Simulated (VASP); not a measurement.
# NbB2 (P6/mmm) in VASP: single point with PBEsol

Aim: the single point of NbB2 with PBEsol.

Program: VASP 6.6.1. These are calculated values, not measurements. Logs are shortened: lines on timing, memory, paths and dates and some standing lists are left out, and cuts for length are marked.

## Step 1: The cell of the first run

It takes space group P6/mmm (No. 191, hexagonal). Conventional cell: a = 3.100 Å, b = 3.100 Å, c = 3.290 Å, α = 90.00°, β = 90.00°, γ = 120.00°. Nb (site symmetry 6/mmm) has 12 B at 2.43 Å and 8 Nb at 3.10 to 3.29 Å within 3.3 Å. B (site symmetry -6m2) has 3 B at 1.79 Å and 6 Nb at 2.43 Å within 2.5 Å.

## Step 2: Single point, PBEsol

POSCAR reads:

```
NbB2
1.0
    3.1000000279      0.0000000000      0.0000000000
   -1.5500000139      2.6846787759      0.0000000000
    0.0000000000      0.0000000000      3.2900000000
Nb B
1 2
Direct
    0.0000000000      0.0000000000      0.0000000000
    0.3333333333      0.6666666667      0.5000000000
    0.6666666667      0.3333333333      0.5000000000
```

INCAR.step1 reads:

```
SYSTEM = NbB2
ALGO     = Normal         ! electronic algorithm
EDIFF    = 1E-6           ! SCF threshold, eV
ENCUT    = 420            ! plane-wave cutoff, eV
GGA      = PS             ! functional
GGA_COMPAT= .False.      
ISIF     = 2              ! what is computed and relaxed
ISMEAR   = 0              ! smearing method
LASPH    = .True.         ! aspherical terms in the spheres
LCHARG   = .True.         ! write CHGCAR
LMAXMIX  = 4              ! l up to which the mixer works
LORBIT   = 11             ! projections on sites
LREAL    = .False.        ! projectors in reciprocal space
LWAVE    = .False.        ! write WAVECAR
NBANDS   = 16             ! bands
NEDOS    = 2001           ! points of the DOS
NELM     = 120            ! most SCF steps
PREC     = Accurate       ! precision mode
SIGMA    = 0.1            ! smearing width, eV
```

KPOINTS.step1 reads:

```
k-points
0
Gamma
  15 15 12
  0 0 0
```

INCAR.step2 reads:

```
SYSTEM = NbB2
ALGO     = Normal         ! electronic algorithm
EDIFF    = 1E-6           ! SCF threshold, eV
ENCUT    = 420            ! plane-wave cutoff, eV
GGA      = PS             ! functional
GGA_COMPAT= .False.      
ICHARG   = 11             ! starting density
ISIF     = 2              ! what is computed and relaxed
ISMEAR   = -5             ! smearing method
LASPH    = .True.         ! aspherical terms in the spheres
LCHARG   = .False.        ! write CHGCAR
LMAXMIX  = 4              ! l up to which the mixer works
LORBIT   = 10             ! projections on sites
LREAL    = .False.        ! projectors in reciprocal space
LWAVE    = .False.        ! write WAVECAR
NEDOS    = 1001           ! points of the DOS
NELM     = 120            ! most SCF steps
PREC     = Accurate       ! precision mode
SIGMA    = 0.1            ! smearing width, eV
```

KPOINTS.step2 reads:

```
k-points
0
Gamma
  23 23 18
  0 0 0
```

Potentials or basis: VASP PAW PBE potentials, release 64 (Nb_sv, B).

On the command line:

```console
$ cat potpaw_PBE.64/Nb_sv/POTCAR potpaw_PBE.64/B/POTCAR > POTCAR
$ cp INCAR.step1 INCAR
$ cp KPOINTS.step1 KPOINTS
$ mpirun -np 1 vasp_std > vasp.out
$ cp INCAR.step2 INCAR
$ cp KPOINTS.step2 KPOINTS
$ mpirun -np 1 vasp_std > vasp.out
```

OUTCAR:

```text
SYSTEM = NbB2
   EDIFF = 1E-6
   ENCUT = 420
   GGA = PS
   ICHARG = 11
   ISIF = 2
   ISMEAR = -5
   LASPH = .True.
   LORBIT = 10
   LREAL = .False.
   NELM = 120
   PREC = Accurate

 ion  position               nearest neighbor table
   1  0.000  0.000  0.000-   2 2.43   3 2.43   2 2.43   3 2.43   2 2.43   2 2.43   3 2.43   3 2.43
                             3 2.43   3 2.43   2 2.43   2 2.43
   2  0.333  0.667  0.500-   3 1.79   3 1.79   3 1.79   1 2.43   1 2.43   1 2.43   1 2.43   1 2.43
                             1 2.43
   3  0.667  0.333  0.500-   2 1.79   2 1.79   2 1.79   1 2.43   1 2.43   1 2.43   1 2.43   1 2.43
                             1 2.43

  LATTYP: Found a hexagonal cell.
 ALAT       =     3.1000000279
 C/A-ratio  =     1.0612903130

  Lattice vectors:

 A1 = (   3.1000000279,   0.0000000000,   0.0000000000)
 A2 = (  -1.5500000139,   2.6846787759,   0.0000000000)
 A3 = (   0.0000000000,   0.0000000000,   3.2900000000)

Analysis of symmetry for initial positions (statically):
=====================================================================
 Subroutine PRICEL returns:
 Original cell was already a primitive cell.

 Routine SETGRP: Setting up the symmetry group for a
 hexagonal supercell.

 Subroutine GETGRP returns: Found 24 space group operations
 (whereof 24 operations were pure point group operations)
 out of a pool of 24 trial point group operations.

The static configuration has the point symmetry D_6h.

Analysis of symmetry for dynamics (positions and initial velocities):
=====================================================================
 Subroutine PRICEL returns:
 Original cell was already a primitive cell.

 Routine SETGRP: Setting up the symmetry group for a
 hexagonal supercell.

 Subroutine GETGRP returns: Found 24 space group operations
 (whereof 24 operations were pure point group operations)
 out of a pool of 24 trial point group operations.

The dynamic configuration has the point symmetry D_6h.

 Subroutine INISYM returns: Found 24 space group operations
 (whereof 24 operations are pure point group operations),
 and found     1 'primitive' translations

----------------------------------------------------------------------------------------

                                     Primitive cell

  volume of cell :      27.3810

  direct lattice vectors                    reciprocal lattice vectors
     3.100000028  0.000000000  0.000000000     0.322580642  0.186242021  0.000000000
    -1.550000014  2.684678776  0.000000000     0.000000000  0.372484041  0.000000000
     0.000000000  0.000000000  3.290000000     0.000000000  0.000000000  0.303951368

  length of vectors
     3.100000028  3.100000028  3.290000000     0.372484041  0.372484041  0.303951368

  position of ions in fractional coordinates (direct lattice)
     0.000000000  0.000000000  0.000000000
     0.333333333  0.666666667  0.500000000
     0.666666667  0.333333333  0.500000000

  ion indices of the primitive-cell ions
   primitive index   ion index
                 1           1
                 2           2
                 3           3

----------------------------------------------------------------------------------------

 KPOINTS: k-points

Automatic generation of k-mesh.
 Grid dimensions read from file:
 generate k-points for:   23   23   18

 Generating k-lattice:

  Cartesian coordinates                     Fractional coordinates (reciprocal lattice)
     0.014025245  0.008097479  0.000000000     0.043478261  0.000000000  0.000000000
     0.000000000  0.016194958  0.000000000     0.000000000  0.043478261  0.000000000
     0.000000000  0.000000000  0.016886187     0.000000000  0.000000000  0.055555556

  Length of vectors
     0.016194958  0.016194958  0.016886187

  Shift w.r.t. Gamma in fractional coordinates (k-lattice)
     0.000000000  0.000000000  0.000000000

 TETIRR: Found   9729 inequivalent tetrahedra from    57132

 Subroutine IBZKPT returns following result:
 ===========================================

 Found    560 irreducible k-points:

 Following reciprocal coordinates:
            Coordinates               Weight
  0.000000  0.000000  0.000000      1.000000
  0.043478  0.000000  0.000000      6.000000
  0.086957  0.000000  0.000000      6.000000
  0.130435  0.000000  0.000000      6.000000
  0.173913  0.000000  0.000000      6.000000
  0.217391  0.000000  0.000000      6.000000
[... 16 lines left out ...]
  0.478261  0.043478  0.000000      6.000000
  0.086957  0.086957  0.000000      6.000000
 [... further k-points ...]
   k-points           NKPTS =    560   k-points in BZ     NKDIM =    560   number of bands    NBANDS=     13
   number of dos      NEDOS =   1001   number of ions     NIONS =      3
   total plane-waves  NPLWV =  13824
   dimension x,y,z NGX =    24 NGY =   24 NGZ =   24
   dimension x,y,z NGXF=    48 NGYF=   48 NGZF=   48
   ions per type =               1   2
   NGX,Y,Z   is equivalent  to a cutoff of  12.87, 12.87, 12.13 a.u.
   NGXF,Y,Z  is equivalent  to a cutoff of  25.74, 25.74, 24.25 a.u.
 SYSTEM =  NbB2
   PREC   = accura    normal or accurate (medium, high low for compatibility)
   ISTART =      0    job   : 0-new  1-cont  2-samecut
   ICHARG =     11    charge: 1-file 2-atom 10-const
   ISPIN  =      1    spin polarized calculation?
   LNONCOLLINEAR =      F non collinear calculations
   LSORBIT =      F    spin-orbit coupling
   LASPH  =      T    aspherical Exc in radial PAW
   ENCUT  =  420.0 eV  30.87 Ry    5.56 a.u.   5.18  5.18  5.50*2*pi/ulx,y,z
   NELM   =    120;   NELMIN=  2; NELMDL=  0     # of ELM steps
   EDIFF  = 0.1E-05   stopping-criterion for ELM
   LREAL  =      F    real-space projection
[... 7 lines left out ...]
   TEBEG  =    0.0;   TEEND  =   0.0 temperature during run
   PSTRESS=    0.0 pullay stress
   NELECT =      19.0000    total number of electrons
   NUPDOWN=      -1.0000    fix difference up-down
   EMIN   =  10.00;   EMAX   =-10.00  energy-range for DOS
   EFERMI =   0.00;   METHOD = LEGACY
   ISMEAR =    -5;   SIGMA  =   0.10  broadening in eV -4-tet -1-fermi 0-gaus
   EFERMI_NEDOS =   21; number of points for ismear=-14 and -15
   IALGO  =     38    algorithm
   IMIX   =      4    mixing-type and parameters
     AMIX     =   0.40;   BMIX     =  1.00
     AMIX_MAG =   1.60;   BMIX_MAG =  1.00
  volume/ion in A,a.u.               =       9.13        61.59
  Fermi-wavevector in a.u.,A,eV,Ry     =   1.449359  2.738892 28.580974  2.100642
  Thomas-Fermi vector in A             =   2.567095
   LORBIT       =     10    0 simple, 1 ext, 2 COOP (PROOUT), +10 PAW based schemes
   GGA     = PS    functional components
   LHFCALC =     F    Hartree Fock is set to
   AEXX    =    0.0000 exact exchange contribution
   IVDW    =     0    specifies the selected vdW correction
   LEPSILON=     F    determine dielectric tensor
   LRPA    =     F    only Hartree local field effects (RPA)
 non-spin polarized calculation
 Fermi weights with tetrahedron method with Bloechl corrections
  energy-cutoff  :      420.00
  volume of cell :       27.38
 maximum number of plane-waves:       551
 NGX is ok and might be reduce to    24

 number of electron      19.0000000 magnetization

 Free energy of the ion-electron system (eV)
  ---------------------------------------------------
  ext. energy  EPLUGINS =         0.00000000
  ---------------------------------------------------
  free energy    TOTEN  =       -27.40319818 eV

  energy without entropy =      -27.40319818  energy(sigma->0) =      -27.40319818

 E-fermi :  12.6380     XC(G=0): -13.2231

 val. band max:       12.6928956751   @ k =   0.2609   0.0000   0.2778
 cond. band min:      12.5561731347   @ k =   0.2174   0.1739   0.0000
 fundamental gap:     -0.1367225404
 Fermi energy:        12.6380197071

 k-point     1 :       0.0000    0.0000    0.0000
  band No.  band energies     occupation
      1     -43.0374      2.00000
      2     -19.2469      2.00000
      3     -18.8044      2.00000
      4     -18.8043      2.00000
      5      -1.7347      2.00000
      6       8.1882      2.00000
      7       8.1882      2.00000
      8       8.2573      2.00000
      9       9.5046      2.00000
     10      13.8666      0.00000
     11      13.8666      0.00000
     12      15.8329      0.00000
     13      15.8334      0.00000

 k-point     2 :       0.0435    0.0000    0.0000
  band No.  band energies     occupation
      1     -43.0357      2.00000
      2     -19.2445      2.00000
      3     -18.8193      2.00000
      4     -18.8077      2.00000
      5      -1.6953      2.00000
      6       8.0862      2.00000
      7       8.2009      2.00000
      8       8.2876      2.00000
      9       9.4329      2.00000
     10      13.8468      0.00000
     11      13.9700      0.00000
     12      15.4889      0.00000
     13      15.5497      0.00000

 k-point     3 :       0.0870    0.0000    0.0000
  band No.  band energies     occupation
      1     -43.0308      2.00000
      2     -19.2374      2.00000
      3     -18.8626      2.00000
      4     -18.8174      2.00000
      5      -1.5781      2.00000
      6       7.8002      2.00000
      7       8.2360      2.00000
      8       8.3735      2.00000
      9       9.2402      2.00000
     10      13.7895      0.00000
     11      14.2504      0.00000
     12      14.8963      0.00000
     13      15.1160      0.00000
[... 305 lines left out ...]
 k-point    23 :       0.4783    0.0435    0.0000
  band No.  band energies     occupation
      1     -42.9462      2.00000
      2     -19.5593      2.00000
      3     -19.1145      2.00000
      4     -18.9900      2.00000
      5       2.0379      2.00000
      6       2.7943      2.00000
      7       7.4189      2.00000
      8       7.6266      2.00000
      9       8.7507      2.00000
     10      12.5679      1.21272
     11      14.7822      0.00000
     12      15.0215      0.00000
     13      15.7305      0.00000

 k-point    24 :       0.0870    0.0870    0.0000
  band No.  band energies     occupation
      1     -43.0187      2.00000
      2     -19.2197      2.00000
      3     -18.9661      2.00000
      4     -18.8448      2.00000
      5      -1.2742      2.00000
      6       7.1880      2.00000
      7       8.1784      2.00000
      8       8.6430      2.00000
      9       8.8448      2.00000
     10      13.5592      0.00000
     11      14.1457      0.00000
     12      14.5437      0.00000
     13      14.9268      0.00000

 [... further k-points ...]

------------------------ aborting loop because EDIFF is reached ----------------------------------------

  FORCE on cell =-STRESS in cart. coord.  units (eV):
  Direction    XX          YY          ZZ          XY          YZ          ZX
  --------------------------------------------------------------------------------------
  -------------------------------------------------------------------------------------
  Total       -0.2261091     -0.2261091     -0.2230591     -0.0000000     -0.0000000      0.0000000
  in kB      -13.2305737    -13.2305737    -13.0521061     -0.0000000     -0.0000000      0.0000000
  external PRESSURE =     -13.1710845 kB  Pullay stress =       0.0000000 kB

 VOLUME and BASIS-vectors are now :
 -----------------------------------------------------------------------------
  energy-cutoff  :      420.00
  volume of cell :       27.38
      direct lattice vectors                 reciprocal lattice vectors
     3.100000028  0.000000000  0.000000000     0.322580642  0.186242021  0.000000000
    -1.550000014  2.684678776  0.000000000     0.000000000  0.372484041  0.000000000
     0.000000000  0.000000000  3.290000000     0.000000000  0.000000000  0.303951368

 POSITION                                       TOTAL-FORCE (eV/Angst)
 -----------------------------------------------------------------------------------
      0.00000      0.00000      0.00000         0.000000      0.000000      0.000000
     -0.00000      1.78979      1.64500         0.000000      0.000000     -0.000000
      1.55000      0.89489      1.64500        -0.000000      0.000000      0.000000
 -----------------------------------------------------------------------------------
    total drift:                                0.000000     -0.000000     -0.000000

  FREE ENERGIE OF THE ION-ELECTRON SYSTEM (eV)
  ---------------------------------------------------
  free  energy   TOTEN  =       -27.4031981788 eV

  energy  without entropy=      -27.4031981788  energy(sigma->0) =      -27.40319818

 total charge

# of ion       s       p       d       tot
------------------------------------------
    1        2.151   6.057   2.585  10.794
    2        0.664   1.297   0.000   1.962
    3        0.664   1.297   0.000   1.962
--------------------------------------------------
tot          3.480   8.652   2.585  14.717
```

Wall time 1.8 min (1 thread of Intel Xeon (Emerald Rapids), shared host); peak memory 0.28 GiB.

Results:

| Item | Value |
| --- | --- |
| Valence electrons inside the program's atomic spheres | Nb 10.79; B 1.96 |

Levels at points of the mesh, in eV from the Fermi level:
| k point | band 6 | band 7 | band 8 | band 9 | band 10 | band 11 | band 12 | band 13 |
| --- | --- | --- | --- | --- | --- | --- | --- | --- |
| (0.00, 0.00, 0.00) | -4.45 | -4.45 | -4.38 | -3.13 | 1.23 | 1.23 | 3.19 | 3.20 |
| (0.00, 0.00, 0.50) | -8.70 | -2.05 | -2.05 | -1.90 | -1.90 | -1.24 | -1.24 | 0.74 |

Caveat: the PAW data sets were made with another functional, which shifts forces and pressure a little; an odd number of electrons without spin polarisation forces a metal; a magnetic or distorted state may lie lower.
